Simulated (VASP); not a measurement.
Input of a VASP 6.6.1 run:

The input INCAR:

```
PREC = Accurate
ENCUT = 520
EDIFF = 1E-6
ISMEAR = 0
SIGMA = 0.02
LREAL = False
LASPH = True
NELM = 100
ALGO = Fast
ISIF = 2
LWAVE = False
LCHARG = True
LDIPOL = True
IDIPOL = 3
DIPOL = 0.5 0.5 0.500
GGA = PE
IVDW = 12
LELF = True
LVHAR = True
LVACPOTAV = True
NBANDS = 28
```

File KPOINTS:

```
regular mesh
0
Gamma
  12 12 1
```

File POSCAR:

```
Zr2CO2
1.0
    3.3551210033      0.0000000000      0.0000000000
   -1.6775605016      2.7672571635      0.0000000000
    0.0000000000      0.0000000000     34.0000000000
Zr C O
2 1 2
Direct
    0.3096140965      0.6192281930      0.5434738729
    0.6903859035      0.3807718070      0.4565261271
    0.0000000000      0.0000000000      0.5000000000
   -0.0468102856     -0.0936205711      0.5742350302
    0.0468102856      0.0936205711      0.4257649698
```

Potentials or basis: VASP PAW PBE potentials, release 64 (Zr_sv, C, O).

The run is started by

```bash
$ cat potpaw_PBE.64/Zr_sv/POTCAR potpaw_PBE.64/C/POTCAR potpaw_PBE.64/O/POTCAR > POTCAR
$ mpirun -np 1 vasp_std > vasp.out
```

(1) Predict the dispersion energy per atom.

(2) Estimate the band gap on the k mesh.

(3) Predict the ionisation potential of the upper face.

Answers

(1) -0.206 eV.

(2) 0.24 eV, indirect (least direct gap 0.37 eV).

(3) 6.24 eV.

The PBE+D3(BJ) single point behind this (5 atoms in its input) took 9.5 min of wall time on one MPI rank of Intel Xeon Platinum 8559C (Emerald Rapids). The host was shared with other jobs.
